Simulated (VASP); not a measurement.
The system is CuW3.

```
CELL_PARAMETERS angstrom
5.01419 0.00000 0.00000
0.00000 5.01419 0.00000
0.00000 0.00000 5.01419
ATOMIC_POSITIONS crystal
Cu 0.00000 0.00000 0.00000
Cu 0.50000 0.50000 0.50000
W 0.00000 0.50000 0.25000
W 0.00000 0.50000 0.75000
W 0.25000 0.00000 0.50000
W 0.75000 0.00000 0.50000
W 0.50000 0.75000 0.00000
W 0.50000 0.25000 0.00000
```

The cell was built by a generator and needn't be a form met in nature.

* Program: VASP 6.6.1
* Task: relaxation of cell and atoms
* Functional: PBE
* Potentials or basis: VASP PAW PBE potentials, release 64 (Cu, W_sv)
* Cutoff: 600 eV
* k mesh: 4 × 4 × 4
* Occupations: gaussian, width 0.1 eV
* Spin: no spin polarisation

At the start: pressure -8.4 GPa; volume 15.76 Å³/atom.

**Question.** Where does the relaxation end?

**Answer.** Over 3 steps the energy falls by 14.4 meV/atom and the volume is 15.24 Å³/atom (-3.3 %); space group Pm-3n (No. 223, to 0.05 Å).

Step by step:
```
step  energy change (eV)  largest force (eV/Å)  pressure (GPa)  volume (Å³)
   1              0.0000                0.0000           -8.36       126.07
   2              0.6849                0.0000           27.32       111.65
   3             -0.1150                0.0000           -0.30       121.93
```

Final structure:
```
Cu W
1.0
     4.95867    0.00000    0.00000
     0.00000    4.95867    0.00000
     0.00000    0.00000    4.95867
Cu W
2 6
Direct
  0.00000 0.00000 0.00000
  0.50000 0.50000 0.50000
  0.00000 0.50000 0.25000
  0.00000 0.50000 0.75000
  0.25000 0.00000 0.50000
  0.75000 0.00000 0.50000
  0.50000 0.75000 0.00000
  0.50000 0.25000 0.00000
```

Timing: the PBE cell relaxation behind this (8 atoms in its input) took 5.1 min of wall time on one MPI rank of Intel Xeon Platinum 8488C (Sapphire Rapids). The command was `mpirun -np 1 vasp_std > vasp.out`. The host was shared with other jobs.
